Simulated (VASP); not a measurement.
Here is the system:

```xyz
5
Lattice="4.0130 0.0000 0.0000 0.0000 4.0130 0.0000 0.0000 0.0000 4.1103" Properties=species:S:1:pos:R:3 pbc="T T T"
K      2.0065     2.0065     2.0549
Nb     0.0000     0.0000     0.0613
O      2.0065     0.0000     4.0040
O      0.0000     2.0065     4.0040
O      0.0000     0.0000     1.9386
```

The numbers are results of PBE GGA, VASP's PBE PAW potentials (set 64) (plane waves; VASP 6.6.1), not measurements. Run with 520 eV cut-off, 5×5×5 Γ-centred mesh, Gaussian smearing of 0.050 eV, potentials K_sv Nb_sv O.

Question: Which forces act on the atoms, in eV/Å?

Answer: 
```csv
atom,Fx,Fy,Fz
K1,0.000,0.000,-0.015
Nb2,0.000,0.000,0.230
O3,0.000,0.000,0.077
O4,0.000,0.000,0.077
O5,0.000,0.000,-0.370
```

Question: Give the stress tensor in GPa (positive for a compressed cell).

Answer: 
```
-0.60   0.00   0.00
 0.00  -0.60   0.00
 0.00   0.00  -0.23
```
The pressure is its mean diagonal, -0.48 GPa.

The structure comes from a computed database's KNbO3 entry (P4mm); how it stands against other phases isn't given here. The cell was not relaxed at this level.
